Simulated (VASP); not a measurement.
BeTe (zinc blende): the cohesive energy from VASP (plane waves, PAW) at several levels of theory. Atoms are spin-polarised in a large box without symmetry, with the spin fixed by Hund's rule, and may not be in the lowest state of each functional; no zero-point energy is added. Spin-orbit coupling is left out, which shifts such energies by up to tenths of an eV for the heavy elements here.

```json
[
 {"level": "LDA", "cohesive energy (eV/atom)": "4.13"},
 {"level": "PBE", "cohesive energy (eV/atom)": "3.43"},
 {"level": "PBEsol", "cohesive energy (eV/atom)": "3.74"},
 {"level": "RPBE", "cohesive energy (eV/atom)": "3.09"},
 {"level": "PBE-D3(BJ)", "cohesive energy (eV/atom)": "3.77"},
 {"level": "r2SCAN", "cohesive energy (eV/atom)": "3.50"}
]
```

The cell of the LDA run:

```cif
data_BeTe
_chemical_formula_sum 'Be1 Te1'
_space_group_name_H-M_alt 'P 1'
_space_group_IT_number 1
_cell_length_a 3.93331
_cell_length_b 3.93331
_cell_length_c 3.93331
_cell_angle_alpha 60.000
_cell_angle_beta 60.000
_cell_angle_gamma 60.000
loop_
_space_group_symop_operation_xyz
  'x, y, z'
loop_
_atom_site_label
_atom_site_type_symbol
_atom_site_fract_x
_atom_site_fract_y
_atom_site_fract_z
_atom_site_occupancy
Be1 Be 0.00000 0.00000 0.00000 1
Te1 Te 0.25000 0.25000 0.25000 1
```

Only levels that ran to the end are used. Left out are those held back, those with too coarse a band path, GW runs whose mesh misses a band edge, hybrids' fits of cells that aren't cubic and levels without matching references; a question may draw on a part of the rest.
